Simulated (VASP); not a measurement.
# A VASP study of B3Ru7 (r2SCAN): structure first, properties next, part 2 of 8

Aim: relax B3Ru7, then compute properties on the relaxed cell. The start is a cell from a database of measured crystal structures.

VASP 6.6.1; r2SCAN; plane waves and PAW (B, Ru_pv).

Still holding for the runs below: The k-mesh is coarse for a metal.

So far. Step 2 (Full relaxation (r2SCAN)): It ends with a largest force of 0.007 eV/Å and a pressure of 0.01 GPa. The volume lies -0.1 % from that of the database's start, which holds the thermal and zero-point expansion of its experiment.

### Step 3. Single point with fields (r2SCAN)

A single point on the relaxed cell gives a clean self-consistent state, with density, ELF and potential written out.

INCAR

```
SYSTEM = B3Ru7
PREC = Accurate
ENCUT = 420
EDIFF = 1E-06
NELM = 100
ISMEAR = 1
SIGMA = 0.2
LREAL = .FALSE.
ALGO = Normal
METAGGA = R2SCAN
LASPH = .TRUE.
NBANDS = 132
LORBIT = 11
LWAVE = .FALSE.
LCHARG = .TRUE.
NCORE = 2
ISIF = 2
LELF = .TRUE.
LVHAR = .TRUE.
```

POSCAR

```
B3Ru7
1.0
    7.4674789481      0.0000000000      0.0000000000
   -3.7337394741      6.4670264713      0.0000000000
    0.0000000000      0.0000000000      4.7044714096
B Ru
6 14
Direct
    0.8108905491      0.1891094509      0.3323208039
    0.6217810981      0.8108905491      0.8323208039
    0.8108905491      0.6217810981      0.3323208039
    0.1891094509      0.8108905491      0.8323208039
    0.3782189019      0.1891094509      0.3323208039
    0.1891094509      0.3782189019      0.8323208039
    0.3333333333      0.6666666667      0.0720559847
    0.6666666667      0.3333333333      0.5720559847
    0.5431807102      0.4568192898      0.0701229320
    0.0863614203      0.5431807102      0.5701229320
    0.5431807102      0.0863614203      0.0701229320
    0.4568192898      0.5431807102      0.5701229320
    0.9136385797      0.4568192898      0.0701229320
    0.4568192898      0.9136385797      0.5701229320
    0.1221944504      0.8778055496      0.2442042692
    0.2443889008      0.1221944504      0.7442042692
    0.1221944504      0.2443889008      0.2442042692
    0.8778055496      0.1221944504      0.7442042692
    0.7556110992      0.8778055496      0.2442042692
    0.8778055496      0.7556110992      0.7442042692
```

KPOINTS

```
Automatic mesh
0
Gamma
3 3 4
0 0 0
```

PAW data sets: B and Ru_pv (PBE family, release 64).

Started as:

```
$ mpirun -np 8 vasp_std
```

What it wrote:

```text
[banner, memory and clock lines left out]
running    8 mpi-ranks, on    1 nodes
 distrk:  each k-point on    8 cores,    1 groups
 distr:  one band on    2 cores,    4 groups

 POSCAR found type information on POSCAR B Ru
 POSCAR found :  2 types and      20 ions
 [... a notice as in an earlier step ...]

 [... a notice as in an earlier step ...]

 LDA part: xc-table for (None), standard interpolation
 POSCAR, INCAR and KPOINTS ok, starting setup
 FFT: planning ... GRIDC
 FFT: planning ... GRID_SOFT
 FFT: planning ... GRID
 WAVECAR not read
 entering main loop
       N       E                     dE             d eps       ncg     rms          rms(c)
DAV:   1     0.225975543185E+04    0.22598E+04   -0.11329E+05  2448   0.156E+03
DAV:   2    -0.355029910692E+03   -0.26148E+04   -0.25267E+04  2468   0.531E+02
DAV:   3    -0.483436539892E+03   -0.12841E+03   -0.12197E+03  2780   0.115E+02
DAV:   4    -0.487317255754E+03   -0.38807E+01   -0.38357E+01  2736   0.172E+01
DAV:   5    -0.487431440833E+03   -0.11419E+00   -0.11415E+00  3200   0.256E+00    0.773E+01
DAV:   6    -0.402685755033E+03    0.84746E+02   -0.16007E+02  2508   0.489E+01    0.747E+00
DAV:   7    -0.402793970254E+03   -0.10822E+00   -0.65917E+00  2544   0.943E+00    0.699E+00
DAV:   8    -0.403011699411E+03   -0.21773E+00   -0.10416E+00  2600   0.564E+00    0.490E+00
DAV:   9    -0.402844383199E+03    0.16732E+00   -0.61995E-01  2624   0.411E+00    0.186E+00
DAV:  10    -0.402831756053E+03    0.12627E-01   -0.12723E-01  2612   0.172E+00    0.863E-01
DAV:  11    -0.402825409598E+03    0.63465E-02   -0.29040E-02  2636   0.114E+00    0.301E-01
DAV:  12    -0.402826803935E+03   -0.13943E-02   -0.31281E-03  2592   0.232E-01    0.158E-01
DAV:  13    -0.402826953161E+03   -0.14923E-03   -0.76668E-04  2660   0.105E-01    0.406E-02
DAV:  14    -0.402826931496E+03    0.21665E-04   -0.94587E-05  2736   0.490E-02    0.179E-02
DAV:  15    -0.402826927383E+03    0.41123E-05   -0.18160E-05  2532   0.121E-02    0.772E-03
DAV:  16    -0.402826927337E+03    0.45970E-07   -0.16414E-06  1464   0.515E-03
   1 F= -.40282693E+03 E0= -.40282249E+03  d E =-.133177E-01
```

It took 72 s on 8 MPI ranks of Intel Xeon Platinum 8559C (Emerald Rapids), shared host; peak memory 1.3 GiB; 9 min of CPU time.

From OUTCAR (step 3):

```text
  LATTYP: Found a hexagonal cell.
 ALAT       =     7.4674789481
 C/A-ratio  =     0.6299945996

 Found      9 irreducible k-points:

   ENCUT  =  420.0 eV  30.87 Ry    5.56 a.u.  12.48 12.48  7.86*2*pi/ulx,y,z

   NELECT =     214.0000    total number of electrons

 E-fermi :  12.1220

 k-point     1 :       0.0000    0.0000    0.0000
  band No.  band energies     occupation
    ...
    102      11.0956      2.00000
    103      11.4366      2.00001
    104      11.5023      2.00011
    105      11.5023      2.00011
    106      11.5713      2.00069
    107      12.3388     -0.06361
    108      12.4173     -0.05736
    109      12.4173     -0.05736
    110      12.4594     -0.03823
    111      12.5485     -0.01017
    ...

 k-point     2 :       0.3333   -0.0000    0.0000
  band No.  band energies     occupation
    ...
    104      11.5526      2.00043
    105      11.7815      2.03688
    106      11.8307      2.05910
    107      12.0250      1.72318
    108      12.0654      1.45792
    109      12.4055     -0.06223
    110      12.4508     -0.04209
    111      12.4593     -0.03828
    112      12.5480     -0.01027
    113      12.6007     -0.00368
    ...

  Total       -0.0166373     -0.0166373      0.0362889      0.0000000      0.0000000     -0.0000000
  in kB       -0.1173286     -0.1173286      0.2559147      0.0000000      0.0000000     -0.0000000
  external PRESSURE =       0.0070858 kB  Pullay stress =       0.0000000 kB

  energy-cutoff  :      420.00
  volume of cell :      227.19
      direct lattice vectors                 reciprocal lattice vectors
     7.467478948  0.000000000  0.000000000     0.133914003  0.077315286  0.000000000
    -3.733739474  6.467026471  0.000000000     0.000000000  0.154630572  0.000000000
     0.000000000  0.000000000  4.704471410     0.000000000  0.000000000  0.212563732

 POSITION                                       TOTAL-FORCE (eV/Angst)
 -----------------------------------------------------------------------------------
      5.34922      1.22298      1.56339         0.001198     -0.000692      0.000229
      1.61548      5.24405      3.91563         0.001198      0.000692      0.000229
      3.73374      4.02107      1.56339        -0.000000      0.001383      0.000229
     -1.61548      5.24405      3.91563        -0.001198      0.000692      0.000229
      2.11826      1.22298      1.56339        -0.001198     -0.000692      0.000229
     -0.00000      2.44595      3.91563         0.000000     -0.001383      0.000229
     -0.00000      4.31135      0.33899         0.000000     -0.000000     -0.006662
      3.73374      2.15568      2.69122         0.000000     -0.000000     -0.006662
      2.35055      2.95426      0.32989        -0.001197      0.000691      0.000879
     -1.38319      3.51276      2.68213        -0.001197     -0.000691      0.000879
      3.73374      0.55850      0.32989         0.000000     -0.001382      0.000879
      1.38319      3.51276      2.68213         0.001197     -0.000691      0.000879
      5.11693      2.95426      0.32989         0.001197      0.000691      0.000879
     -0.00000      5.90852      2.68213        -0.000000      0.001382      0.000879
     -2.36501      5.67679      1.14885         0.000793     -0.000458      0.001113
      1.36873      0.79023      3.50109         0.000793      0.000458      0.001113
     -0.00000      1.58047      1.14885        -0.000000      0.000916      0.001113
      6.09875      0.79023      3.50109        -0.000793      0.000458      0.001113
      2.36501      5.67679      1.14885        -0.000793     -0.000458      0.001113
      3.73374      4.88656      3.50109         0.000000     -0.000916      0.001113
 -----------------------------------------------------------------------------------
    total drift:                               -0.000000      0.000004     -0.002777

  FREE ENERGIE OF THE ION-ELECTRON SYSTEM (eV)
  ---------------------------------------------------
  free  energy   TOTEN  =      -402.8269273375 eV

  energy  without entropy=     -402.8136096858  energy(sigma->0) =     -402.82248812

 total charge
# of ion       s       p       d       tot
------------------------------------------
    1        0.731   1.129   0.000   1.859
    2        0.731   1.129   0.000   1.859
    3        0.731   1.129   0.000   1.859
    4        0.731   1.129   0.000   1.859
    5        0.731   1.129   0.000   1.859
    6        0.731   1.129   0.000   1.859
    7        0.371   6.331   6.037  12.739
    8        0.371   6.331   6.037  12.739
    9        0.374   6.328   6.031  12.734
   10        0.374   6.328   6.031  12.734
   11        0.374   6.328   6.031  12.734
   12        0.374   6.328   6.031  12.734
   13        0.374   6.328   6.031  12.734
   14        0.374   6.328   6.031  12.734
   15        0.361   6.322   6.038  12.721
   16        0.361   6.322   6.038  12.721
   17        0.361   6.322   6.038  12.721
   18        0.361   6.322   6.038  12.721
   19        0.361   6.322   6.038  12.721
   20        0.361   6.322   6.038  12.721
--------------------------------------------------
tot          9.542  95.334  84.486 189.362

[... 4 parts as in an earlier step ...]

[... 7 further parts left out ...]
```

Numbers from this step:

```yaml
electronic_steps: 16
free_energy_toten: -402.8269 eV
energy_at_zero_smearing: -402.8225 eV
pressure: 7.09e-4 GPa
```

Valence electrons inside each PAW sphere by angular momentum. Sphere charges, by row:

| atom | s (e) | p (e) | d (e) | tot (e) |
| --- | --- | --- | --- | --- |
| B1 | 0.731 | 1.129 | 0 | 1.859 |
| B2 | 0.731 | 1.129 | 0 | 1.859 |
| B3 | 0.731 | 1.129 | 0 | 1.859 |
| B4 | 0.731 | 1.129 | 0 | 1.859 |
| B5 | 0.731 | 1.129 | 0 | 1.859 |
| B6 | 0.731 | 1.129 | 0 | 1.859 |
| Ru7 | 0.371 | 6.331 | 6.037 | 12.74 |
| Ru8 | 0.371 | 6.331 | 6.037 | 12.74 |
| Ru9 | 0.374 | 6.328 | 6.031 | 12.73 |
| Ru10 | 0.374 | 6.328 | 6.031 | 12.73 |
| Ru11 | 0.374 | 6.328 | 6.031 | 12.73 |
| Ru12 | 0.374 | 6.328 | 6.031 | 12.73 |
| Ru13 | 0.374 | 6.328 | 6.031 | 12.73 |
| Ru14 | 0.374 | 6.328 | 6.031 | 12.73 |
| Ru15 | 0.361 | 6.322 | 6.038 | 12.72 |
| Ru16 | 0.361 | 6.322 | 6.038 | 12.72 |
| Ru17 | 0.361 | 6.322 | 6.038 | 12.72 |
| Ru18 | 0.361 | 6.322 | 6.038 | 12.72 |
| Ru19 | 0.361 | 6.322 | 6.038 | 12.72 |
| Ru20 | 0.361 | 6.322 | 6.038 | 12.72 |

Electrostatic potential energy in the ab plane at fractional z = 0.070, with atoms of Ru within 0.2 Å of it. With pseudopotentials it is smooth inside the atoms' cores, unlike the true potential.

Ten even steps from '_' (-65 eV) to '@' (1 eV), each cell a mean:
```
@@@@%%####@@@@@@%%++++**%%@@@@%%####%%@@@@
@@%%**++##@@@@@@@@%%%%@@@@@@%%**++**%%@@@@
@@**++++##@@@@@@@@@@@@@@@@@@##++++##@@@@@@
%%****##@@@@@@%%####@@@@@@%%##**##%%@@@@@@
@@%%%%@@@@@@##==--==##@@@@@@%%%%@@@@@@@@@@
@@@@@@@@@@**::__..--##@@@@@@@@@@@@@@@@@@@@
@@@@@@@@##--______==%%@@@@@@@@@@@@@@@@@@@@
%%@@@@@@**..____::**@@@@@@%%@@@@@@@@@@@@%%
++##@@@@++::::--**@@@@##++++##@@@@@@%%**++
--**@@@@##++**##@@@@++::..::++@@@@%%++::..
--##@@@@@@@@@@@@@@**::____::**@@@@++..____
++%%@@@@@@@@@@@@%%--______==%%@@##::____..
%%@@@@@@@@@@@@@@##--....--##@@@@**::....==
@@@@%%%%%%@@@@@@##++==++##@@@@@@##====++%%
@@%%****##@@@@@@@@%%%%%%@@@@@@@@%%%%%%@@@@
@@##++++##@@@@@@@@@@@@@@%%%%%%@@@@@@@@@@@@
%%**++##%%@@@@@@@@@@%%**====**@@@@@@@@@@@@
%%##%%@@@@@@@@@@@@%%==....::++@@@@@@@@@@@@
@@@@@@@@@@@@@@@@@@++..____::**@@@@@@@@@@@@
@@@@@@@@@@@@@@@@%%--____..==%%@@@@@@@@@@@@
@@@@@@@@@@@@@@@@##--....==##@@@@@@@@@@@@@@
```
Columns run along a (7.5 Å; values clipped at the 3rd and 97th percentile), rows up along b (7.5 Å). Atoms in or near the plane, at fractional coordinates: Ru at (0.33, 0.67), Ru at (0.54, 0.46), Ru at (0.54, 0.09), Ru at (0.91, 0.46).

ELF in the ab plane at fractional z = 0.070, with atoms of Ru within 0.2 Å of it. It is the smooth field of the valence electrons, not physical close to the nuclei.

Ten even steps from '_' (0.03) to '@' (0.43), each cell a mean:
```
++==++++++==++====##%%**==++++==++++====++
==++**##**++**++++++++++********##**====++
++**##%%%%%%##**********%%%%%%%%##**++++++
++**##%%@@@@**++****++##@@@@%%##**++++**++
==++**%%@@##**%%@@%%++##@@%%**++==++++++++
==++##%%****@@++##@@++##%%**++++++++++++++
++++****++@@--__++%%++****++++++********++
====++++##@@::--%%**++++======++####**++==
##++****##@@%%@@##**++**####++++####++**##
@@****++++####++****##@@%%@@##++##++##%%%%
@@**++**++**++++++##@@::::%%##****####..--
%%==**%%@@@@%%++==@@++__++%%******@@--__**
++++##@@@@%%##++++@@####%%**++++**@@####%%
++++**%%%%**++++++##%%%%**++**++**%%%%##++
++++##%%**==++++==++++**********++++++++++
==**####++==++******##**++++++**##******++
++******++++++**####++##@@%%**++####**++++
++++++++++++++****++##%%##@@##++##**++++++
====++++++++++**++####..::%%**++**++++++++
==++++**++++++++++@@++__**%%++++++++++**++
++++++++++==++++++@@%%%%%%++++++==++++++++
```
Columns run along a (7.5 Å), rows up along b (7.5 Å). Atoms in or near the plane, at fractional coordinates: Ru at (0.33, 0.67), Ru at (0.54, 0.46), Ru at (0.54, 0.09), Ru at (0.91, 0.46).

Valence density in the ab plane at fractional z = 0.070, with atoms of Ru within 0.2 Å of it. It is the smooth field of the valence electrons, not physical close to the nuclei.

Values in e/Å³, 11 rows by 16 columns, each cell a mean:
```
0.3 0.6 0.9 0.7 0.4 0.3 0.5 1.0 0.9 0.4 0.3 0.6 0.9 0.7 0.3 0.2
0.5 1.1 1.3 0.7 0.4 0.3 0.5 0.4 0.3 0.4 0.6 1.2 1.2 0.6 0.3 0.3
0.4 0.5 0.5 0.4 1.0 2.9 3.5 1.5 0.4 0.4 0.5 0.5 0.4 0.3 0.2 0.3
0.3 0.3 0.3 1.0 4.7 7.5 5.2 1.3 0.3 0.3 0.3 0.3 0.3 0.2 0.3 0.3
1.3 0.5 0.4 1.3 3.5 3.3 1.2 0.5 1.0 2.0 1.5 0.5 0.3 0.4 1.1 2.0
2.5 0.5 0.3 0.5 0.5 0.4 0.4 2.0 6.1 6.7 2.9 0.5 0.5 2.4 6.2 6.6
0.7 0.3 0.4 0.5 0.4 0.3 0.8 3.6 5.7 3.5 0.8 0.3 0.9 3.9 5.6 3.3
0.3 0.7 1.1 0.8 0.4 0.3 0.5 0.9 0.8 0.4 0.3 0.3 0.5 0.9 0.7 0.4
0.5 1.1 1.1 0.5 0.3 0.2 0.3 0.4 0.8 1.6 1.3 0.5 0.3 0.3 0.3 0.3
0.4 0.4 0.3 0.3 0.2 0.2 0.4 1.8 5.7 6.6 3.0 0.5 0.3 0.2 0.2 0.3
0.2 0.2 0.3 0.3 0.3 0.3 0.8 3.7 6.1 3.9 1.0 0.3 0.3 0.3 0.3 0.2
```
Columns run along a (7.5 Å), rows up along b (7.5 Å). Atoms in or near the plane, at fractional coordinates: Ru at (0.33, 0.67), Ru at (0.54, 0.46), Ru at (0.54, 0.09), Ru at (0.91, 0.46).

In this run the pressure is 0.00 GPa, small enough to go on.

(Continued in part 3 of 8.)

[Lines on the potential files, build, host, timing and source positions are cut from VASP's logs without a mark.]

[Logs are printed without paths, hosts, clocks, repeated set-up lines and the standing remarks that a program may print on its own settings, such as how far it seeks lower states.]

[Hosts, paths, dates, database ids (printed as entryN), source tags and the programs' standing remarks are cut or masked in the printed files.]

[A measured line is paired with the nearest computed mode of its activity, which favours agreement.]

[In band tables of VASP the shares of atoms and orbitals are scaled to a sum of 1 inside the atoms' spheres.]
